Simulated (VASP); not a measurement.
# SrPb in VASP: further runs

The runs below take SrPb through single point, with PBE.

Program: VASP 6.6.1. These are calculated values, not measurements. Logs are shortened: lines on timing, memory, paths and dates and some standing lists are left out, and cuts for length are marked.

### 1 The slab as given

The cell holds a slab with vacuum, 8 atoms: a = 5.024 Å, b = 6.852 Å, c = 17.534 Å, α = 90.00°, β = 90.00°, γ = 65.35°.

The cell was built by a generator and needn't be a form met in nature.

### 2 Single point, PBE

The input, INCAR:

```
SYSTEM = SrPb
  PREC = Accurate
  ENCUT = 520
  EDIFF = 1E-6
  ISMEAR = -1
  SIGMA = 0.05
  LREAL = .FALSE.
  LASPH = .TRUE.
  NELM = 100
  ALGO = Fast
  ISIF = 2
  LWAVE = .FALSE.
  LCHARG = .FALSE.
  GGA = PE
  NBANDS = 58
```

The input, KPOINTS:

```
regular mesh
0
G
  3 3 1
  0 0 0
```

The input, POSCAR:

```
SrPb
1.0
    5.0241800000      0.0000000000      0.0000000000
    2.8577600000      6.2280570000      0.0000000000
    0.0000000000      0.0000000000     17.5342410000
Pb Sr
4 4
Direct
    0.4751990299      0.1307630935      0.1834643997
    0.5235718520      0.0977869984      0.4646531892
    0.6206734982      0.8430801131      0.0559723686
    0.5952664239      0.8247215785      0.3068782390
    0.1775339830      0.6900328626      0.2084621171
    0.1562014589      0.6202839826      0.4470285882
    0.8295206313      0.3147517757      0.0635494288
    0.8705144204      0.2616265394      0.3274959549
```

Potentials or basis: VASP PAW PBE potentials, release 64 (Pb_d, Sr_sv).

Run with:

```
$ cat potpaw_PBE.64/Pb_d/POTCAR potpaw_PBE.64/Sr_sv/POTCAR > POTCAR
$ mpirun -np 1 vasp_std > vasp.out
```

OUTCAR:

```text
SYSTEM = SrPb
   PREC = Accurate
   ENCUT = 520
   EDIFF = 1E-6
   ISMEAR = -1
   LREAL = .FALSE.
   LASPH = .TRUE.
   NELM = 100
   ISIF = 2
   GGA = PE

 ion  position               nearest neighbor table
   1  0.475  0.131  0.183-   3 2.87   4 2.90   7 3.32   5 3.51   8 3.55   5 3.59   7 3.62   8 3.76
                             5 3.91
   2  0.524  0.098  0.465-   4 3.27   6 3.29   8 3.42   6 3.50   8 3.84   6 4.39
   3  0.621  0.843  0.056-   1 2.87   7 3.33   5 3.69   7 3.79   5 3.89   7 3.94
   4  0.595  0.825  0.307-   1 2.90   5 3.14   5 3.18   2 3.27   8 3.53   6 3.56   8 3.64   8 3.80
                             6 3.93
   5  0.178  0.690  0.208-   4 3.14   4 3.18   1 3.51   1 3.59   3 3.69   3 3.89   1 3.91   8 4.07
                             7 4.10   8 4.13   6 4.22   8 4.37   7 4.46   7 4.65
   6  0.156  0.620  0.447-   2 3.29   2 3.50   4 3.56   8 3.93   4 3.93   8 3.99   5 4.22   2 4.39
                             8 4.53
   7  0.830  0.315  0.064-   1 3.32   3 3.33   1 3.62   3 3.79   3 3.94   5 4.10   5 4.46   8 4.64
                             5 4.65
   8  0.871  0.262  0.327-   2 3.42   4 3.53   1 3.55   4 3.64   1 3.76   4 3.80   2 3.84   6 3.93
                             6 3.99   5 4.07   5 4.13   5 4.37   6 4.53   7 4.64

  LATTYP: Found a simple monoclinic cell.
 ALAT       =     5.0241800000
 B/A-ratio  =     3.4899707017
 C/A-ratio  =     1.3124715953
 COS(beta)  =    -0.3285394705

  Lattice vectors:

 A1 = (   5.0241800000,   0.0000000000,   0.0000000000)
 A2 = (   0.0000000000,   0.0000000000, -17.5342410000)
 A3 = (  -2.1664200000,   6.2280570000,   0.0000000000)

Analysis of symmetry for initial positions (statically):
=====================================================================
 Subroutine PRICEL returns:
 Original cell was already a primitive cell.

 Routine SETGRP: Setting up the symmetry group for a
 simple monoclinic supercell.

 Subroutine GETGRP returns: Found  1 space group operations
 (whereof  1 operations were pure point group operations)
 out of a pool of  4 trial point group operations.

The static configuration has the point symmetry C_1 .

Analysis of symmetry for dynamics (positions and initial velocities):
=====================================================================
 Subroutine PRICEL returns:
 Original cell was already a primitive cell.

 Routine SETGRP: Setting up the symmetry group for a
 simple monoclinic supercell.

 Subroutine GETGRP returns: Found  1 space group operations
 (whereof  1 operations were pure point group operations)
 out of a pool of  4 trial point group operations.

[... 100 lines left out ...]
   POTIM  = 0.5000    time-step for ionic-motion
   TEBEG  =    0.0;   TEEND  =   0.0 temperature during run
   PSTRESS=    0.0 pullay stress
   NELECT =      96.0000    total number of electrons
   NUPDOWN=      -1.0000    fix difference up-down
   EMIN   =  10.00;   EMAX   =-10.00  energy-range for DOS
   EFERMI =   0.00;   METHOD = LEGACY
   ISMEAR =    -1;   SIGMA  =   0.05  broadening in eV -4-tet -1-fermi 0-gaus
   EFERMI_NEDOS =   21; number of points for ismear=-14 and -15
   IALGO  =     68    algorithm
   IMIX   =      4    mixing-type and parameters
     AMIX     =   0.40;   BMIX     =  1.00
     AMIX_MAG =   1.60;   BMIX_MAG =  1.00
  volume/ion in A,a.u.               =      68.58       462.82
  Fermi-wavevector in a.u.,A,eV,Ry     =   0.915652  1.730331 11.407371  0.838418
  Thomas-Fermi vector in A             =   2.040418
   LORBIT       =      0    0 simple, 1 ext, 2 COOP (PROOUT), +10 PAW based schemes
   GGA     = PE    functional components
   LHFCALC =     F    Hartree Fock is set to
   AEXX    =    0.0000 exact exchange contribution
   IVDW    =     0    specifies the selected vdW correction
   LEPSILON=     F    determine dielectric tensor
   LRPA    =     F    only Hartree local field effects (RPA)
 non-spin polarized calculation
 RMM-DIIS sequential band-by-band and
  energy-cutoff  :      520.00
  volume of cell :      548.66
 maximum number of plane-waves:     14771
 NGX is ok and might be reduce to    40
   NGX = 19   NGY = 25   NGZ = 65

 number of electron      96.0000003 magnetization

 Free energy of the ion-electron system (eV)
  ---------------------------------------------------
  ext. energy  EPLUGINS =         0.00000000
  ---------------------------------------------------
  free energy    TOTEN  =       -22.07387254 eV

  energy without entropy =      -21.98984777  energy(sigma->0) =      -22.03186015

 E-fermi :   0.5841     XC(G=0):  -5.6173

 val. band max:        0.5815780648   @ k =  -0.3333   0.3333   0.0000
 cond. band min:       1.1727969362   @ k =   0.0000   0.3333   0.0000
 fundamental gap:      0.5912188714
 Fermi energy:         0.5841200743

 k-point     1 :       0.0000    0.0000    0.0000
  band No.  band energies     occupation
      1     -35.8743      2.00000
      2     -35.8031      2.00000
      3     -35.2821      2.00000
      4     -35.0358      2.00000
      5     -17.9385      2.00000
      6     -17.8689      2.00000
[... 294 lines left out ...]
     57       3.2856      0.00000
     58       3.3327      0.00000

------------------------ aborting loop because EDIFF is reached ----------------------------------------

  FORCE on cell =-STRESS in cart. coord.  units (eV):
  Direction    XX          YY          ZZ          XY          YZ          ZX
  --------------------------------------------------------------------------------------
  -------------------------------------------------------------------------------------
  Total       -0.2253691      0.9871172      5.1022486     -0.7368257      1.9984565     -0.8135342
  in kB       -0.6581125      2.8825349     14.8993548     -2.1516448      5.8358020     -2.3756456
  external PRESSURE =       5.7079257 kB  Pullay stress =       0.0000000 kB

 VOLUME and BASIS-vectors are now :
 -----------------------------------------------------------------------------
  energy-cutoff  :      520.00
  volume of cell :      548.66
      direct lattice vectors                 reciprocal lattice vectors
     5.024180000  0.000000000  0.000000000     0.199037455 -0.091328849  0.000000000
     2.857760000  6.228057000  0.000000000     0.000000000  0.160563720  0.000000000
     0.000000000  0.000000000 17.534241000     0.000000000  0.000000000  0.057031268

 POSITION                                       TOTAL-FORCE (eV/Angst)
 -----------------------------------------------------------------------------------
      2.76118      0.81440      3.21691        -0.248078      1.191587      0.107514
      2.90997      0.60902      8.14734        -0.382169     -0.501602     -0.118735
      5.52770      5.25075      0.98143        -0.001300     -0.227137     -0.644515
      5.34758      5.13641      5.38088         0.026829     -0.267642      1.912059
      2.86391      4.29756      3.65523        -0.070305     -0.049453     -1.108063
      2.55741      3.86316      7.83831         0.161131      0.996296      0.242933
      5.06715      1.96029      1.11429         0.217555     -0.613715     -0.122203
      5.12129      1.62943      5.74239         0.296338     -0.528335     -0.268990
 -----------------------------------------------------------------------------------
    total drift:                               -0.004235     -0.000287      0.002860

  FREE ENERGIE OF THE ION-ELECTRON SYSTEM (eV)
  ---------------------------------------------------
  free  energy   TOTEN  =       -22.0738725360 eV

  energy  without entropy=      -21.9898477720  energy(sigma->0) =      -22.03186015
```

stdout:

```text
POSCAR found type information on POSCAR PbSr
 POSCAR found :  2 types and       8 ions
 scaLAPACK will be used
 LDA part: xc-table for (Slater+PW92), standard interpolation
 POSCAR, INCAR and KPOINTS ok, starting setup
 FFT: planning ... GRIDC
 FFT: planning ... GRID_SOFT
 FFT: planning ... GRID
 WAVECAR not read
 entering main loop
```

Wall time 11 min (1 thread of Intel Xeon 6975P-C (Granite Rapids), shared host); peak memory 0.68 GiB.

Results:

| Property | Result |
| --- | --- |
| Free energy | -22.0739 eV |
| Largest force | 1.931 eV/Å |
| Band gap on the k mesh | none (metal or under the smearing width) |

Forces on the atoms (eV/Å):
```
Pb  -0.248  1.192  0.108
Pb  -0.382 -0.502 -0.119
Pb  -0.001 -0.227 -0.645
Pb   0.027 -0.268  1.912
Sr  -0.070 -0.049 -1.108
Sr   0.161  0.996  0.243
Sr   0.218 -0.614 -0.122
Sr   0.296 -0.528 -0.269
```

Levels at points of the mesh, in eV from the Fermi level:
```
           k point  band 46  band 47  band 48  band 49  band 50  band 51  band 52  band 53
(0.00, 0.00, 0.00)    -0.30    -0.16    -0.02     0.61     0.76     1.07     1.26     1.38
```

Caveat: the k mesh is coarse (spacing up to 0.46 Å⁻¹), so the values aren't converged.

### 3 Single point, PBE

The input, INCAR:

```
  PREC = Accurate
  ENCUT = 520
  EDIFF = 1E-6
  ISMEAR = -1
  SIGMA = 0.05
  LREAL = F
  LASPH = T
  NELM = 100
  ALGO = Fast
  ISIF = 2
  LWAVE = F
  LCHARG = F
  GGA = PE
  NBANDS = 58
```

The input, KPOINTS:

```
Automatic mesh
0
Gamma
  3 3 1
```

The input, POSCAR:

```
SrPb
1.0
    5.0241800000      0.0000000000      0.0000000000
    2.8577600000      6.2280570000      0.0000000000
    0.0000000000      0.0000000000     17.5342410000
Pb Sr
4 4
Direct
    0.4679913631      0.1339682665      0.1824638432
    0.5141847818      0.1011103463      0.4678864628
    0.6302406739      0.8408625676      0.0547276612
    0.6060021578      0.8234173194      0.3111388169
    0.1799374331      0.6965294312      0.2045856447
    0.1511788015      0.6208332711      0.4455920847
    0.8301158674      0.3037128594      0.0617060642
    0.8637687997      0.2585098370      0.3222406946
```

Potentials or basis: VASP PAW PBE potentials, release 64 (Pb_d, Sr_sv).

Run with:

```
$ cat potpaw_PBE.64/Pb_d/POTCAR potpaw_PBE.64/Sr_sv/POTCAR > POTCAR
$ mpirun -np 1 vasp_std > vasp.out
```

Wall time 12 min (1 thread of Intel Xeon 6975P-C (Granite Rapids), shared host); peak memory 0.68 GiB.

Results (log left out):

| Property | Result |
| --- | --- |
| Free energy | -22.3341 eV |
| Largest force | 1.379 eV/Å |
| Band gap on the k mesh | none (metal or under the smearing width) |

Forces on the atoms (eV/Å):
```
Pb  -0.361  0.833  0.269
Pb  -0.282 -0.522 -0.221
Pb  -0.031 -0.260 -0.569
Pb  -0.103 -0.094  1.372
Sr  -0.017  0.024 -0.884
Sr   0.202  0.959  0.248
Sr   0.266 -0.458 -0.167
Sr   0.326 -0.482 -0.047
```

Levels at points of the mesh, in eV from the Fermi level:
| k point | band 46 | band 47 | band 48 | band 49 | band 50 | band 51 |
| --- | --- | --- | --- | --- | --- | --- |
| (0.00, 0.00, 0.00) | -0.29 | -0.16 | 0.01 | 0.65 | 0.80 | 1.05 |

Caveat: the k mesh is coarse (spacing up to 0.46 Å⁻¹), so the values aren't converged. The run has no spin-orbit coupling, so splittings on Pb are missing.

### 4 Single point, PBE

The input, INCAR:

```
PREC = Accurate
ENCUT = 520
EDIFF = 1E-7
ISMEAR = -1
SIGMA = 0.05
LREAL = False
LASPH = True
NELM = 100
ALGO = Fast
ISIF = 2
LWAVE = False
LCHARG = False
GGA = PE
NBANDS = 58
```

KPOINTS is that of step 3.

The input, POSCAR:

```
SrPb
1.0
    5.0241800000      0.0000000000      0.0000000000
    2.8577600000      6.2280570000      0.0000000000
    0.0000000000      0.0000000000     17.5342410000
Pb Sr
4 4
Direct
    0.4580608827      0.1396438729      0.1817393179
    0.5046118348      0.1029142797      0.4708841404
    0.6401163078      0.8378850739      0.0528869199
    0.6165090070      0.8218166597      0.3168357843
    0.1820712724      0.7032032623      0.1985260155
    0.1442195419      0.6280324666      0.4447947875
    0.8348653893      0.2894385841      0.0594361056
    0.8617664860      0.2520498769      0.3168731968
```

Potentials or basis: VASP PAW PBE potentials, release 64 (Pb_d, Sr_sv).

Run with:

```
$ cat potpaw_PBE.64/Pb_d/POTCAR potpaw_PBE.64/Sr_sv/POTCAR > POTCAR
$ mpirun -np 1 vasp_std > vasp.out
```

OUTCAR:

```text
PREC = Accurate
   ENCUT = 520
   EDIFF = 1E-7
   ISMEAR = -1
   LREAL = False
   LASPH = True
   NELM = 100
   ISIF = 2
   GGA = PE

 ion  position               nearest neighbor table
   1  0.458  0.140  0.182-   3 2.94   4 3.09   7 3.30   8 3.41   5 3.53   7 3.57   5 3.63   8 3.64
                             5 3.80
   2  0.505  0.103  0.471-   4 3.23   6 3.32   6 3.52   8 3.62   8 4.00   6 4.36
   3  0.640  0.838  0.053-   1 2.94   7 3.47   5 3.56   7 3.62   5 3.80   7 3.94
   4  0.617  0.822  0.317-   1 3.09   2 3.23   6 3.30   5 3.33   5 3.35   8 3.57   8 3.64   8 3.71
                             6 3.88
   5  0.182  0.703  0.199-   4 3.33   4 3.35   1 3.53   3 3.56   1 3.63   1 3.80   3 3.80   8 4.00
                             8 4.09   7 4.12   6 4.36   7 4.39   8 4.54   7 4.60
   6  0.144  0.628  0.445-   4 3.30   2 3.32   2 3.52   4 3.88   8 4.09   8 4.11   2 4.36   5 4.36
                             8 4.50
   7  0.835  0.289  0.059-   1 3.30   3 3.47   1 3.57   3 3.62   3 3.94   5 4.12   5 4.39   8 4.52
                             5 4.60
   8  0.862  0.252  0.317-   1 3.41   4 3.57   2 3.62   4 3.64   1 3.64   4 3.71   5 4.00   2 4.00
                             5 4.09   6 4.09   6 4.11   6 4.50   7 4.52   5 4.54

  LATTYP: Found a simple monoclinic cell.
 ALAT       =     5.0241800000
 B/A-ratio  =     3.4899707017
 C/A-ratio  =     1.3124715953
 COS(beta)  =    -0.3285394705

  Lattice vectors:

 A1 = (   5.0241800000,   0.0000000000,   0.0000000000)
 A2 = (   0.0000000000,   0.0000000000, -17.5342410000)
 A3 = (  -2.1664200000,   6.2280570000,   0.0000000000)

Analysis of symmetry for initial positions (statically):
=====================================================================
 Subroutine PRICEL returns:
 Original cell was already a primitive cell.

 Routine SETGRP: Setting up the symmetry group for a
 simple monoclinic supercell.

 Subroutine GETGRP returns: Found  1 space group operations
 (whereof  1 operations were pure point group operations)
 out of a pool of  4 trial point group operations.

The static configuration has the point symmetry C_1 .

Analysis of symmetry for dynamics (positions and initial velocities):
[... 133 lines left out ...]
   LRPA    =     F    only Hartree local field effects (RPA)
 non-spin polarized calculation
 RMM-DIIS sequential band-by-band and
  energy-cutoff  :      520.00
  volume of cell :      548.66
 maximum number of plane-waves:     14771
 NGX is ok and might be reduce to    40
   NGX = 19   NGY = 25   NGZ = 65

 number of electron      96.0000001 magnetization

 Free energy of the ion-electron system (eV)
  ---------------------------------------------------
  ext. energy  EPLUGINS =         0.00000000
  ---------------------------------------------------
  free energy    TOTEN  =       -22.60917835 eV

  energy without entropy =      -22.53000923  energy(sigma->0) =      -22.56959379

 E-fermi :   0.5456     XC(G=0):  -5.6382

 val. band max:        0.5319981963   @ k =  -0.3333   0.3333   0.0000
 cond. band min:       0.5505260217   @ k =   0.3333   0.0000   0.0000
 fundamental gap:      0.0185278255
 Fermi energy:         0.5456036581

 k-point     1 :       0.0000    0.0000    0.0000
  band No.  band energies     occupation
      1     -35.8481      2.00000
      2     -35.7065      2.00000
      3     -35.2953      2.00000
      4     -35.1316      2.00000
      5     -17.9152      2.00000
      6     -17.8466      2.00000
[... 294 lines left out ...]
     57       3.3404      0.00000
     58       3.4492      0.00000

------------------------ aborting loop because EDIFF is reached ----------------------------------------

  FORCE on cell =-STRESS in cart. coord.  units (eV):
  Direction    XX          YY          ZZ          XY          YZ          ZX
  --------------------------------------------------------------------------------------
  -------------------------------------------------------------------------------------
  Total       -1.6700424     -1.0185100      3.1041561     -1.1384858      1.7537877      0.2050919
  in kB       -4.8767819     -2.9742066      9.0646155     -3.3245544      5.1213313      0.5988999
  external PRESSURE =       0.4045423 kB  Pullay stress =       0.0000000 kB

 VOLUME and BASIS-vectors are now :
 -----------------------------------------------------------------------------
  energy-cutoff  :      520.00
  volume of cell :      548.66
      direct lattice vectors                 reciprocal lattice vectors
     5.024180000  0.000000000  0.000000000     0.199037455 -0.091328849  0.000000000
     2.857760000  6.228057000  0.000000000     0.000000000  0.160563720  0.000000000
     0.000000000  0.000000000 17.534241000     0.000000000  0.000000000  0.057031268

 POSITION                                       TOTAL-FORCE (eV/Angst)
 -----------------------------------------------------------------------------------
      2.70045      0.86971      3.18666        -0.429572      0.387934      0.319194
      2.82937      0.64096      8.25660        -0.217690     -0.401353     -0.281121
      5.61053      5.21840      0.92733        -0.096300     -0.218970     -0.434756
      5.44601      5.11832      5.55547        -0.281952      0.051648      0.636574
      2.92435      4.37959      3.48100         0.022438      0.090339     -0.527966
      2.51935      3.91142      7.79914         0.343348      0.713945      0.296400
      5.02166      1.80264      1.04217         0.309286     -0.294554     -0.211391
      5.04997      1.56978      5.55613         0.350443     -0.328988      0.203065
 -----------------------------------------------------------------------------------
    total drift:                               -0.002540     -0.000290      0.001300

  FREE ENERGIE OF THE ION-ELECTRON SYSTEM (eV)
  ---------------------------------------------------
  free  energy   TOTEN  =       -22.6091783543 eV

  energy  without entropy=      -22.5300092263  energy(sigma->0) =      -22.56959379
```

Run time: 17 min. Hardware: 1 thread of Intel Xeon 6975P-C (Granite Rapids), shared host; peak memory 0.69 GiB.

Results:

```
Free energy            : -22.6092 eV
Largest force          : 0.846 eV/Å
Band gap on the k mesh : none (metal or under the smearing width)
```

Forces in eV/Å, atoms in the order of the input:
```
Pb  -0.430  0.388  0.319
Pb  -0.218 -0.401 -0.281
Pb  -0.096 -0.219 -0.435
Pb  -0.282  0.052  0.637
Sr   0.022  0.090 -0.528
Sr   0.343  0.714  0.296
Sr   0.309 -0.295 -0.211
Sr   0.350 -0.329  0.203
```

Levels at points of the mesh, in eV from the Fermi level:
```tsv
k point	band 44	band 45	band 46	band 47	band 48	band 49	band 50	band 51	band 52	band 53
(0.00, 0.00, 0.00)	-0.78	-0.36	-0.29	-0.17	0.03	0.67	0.85	1.03	1.35	1.42
```

Caveat: the k mesh is coarse (spacing up to 0.46 Å⁻¹), so the values aren't converged.
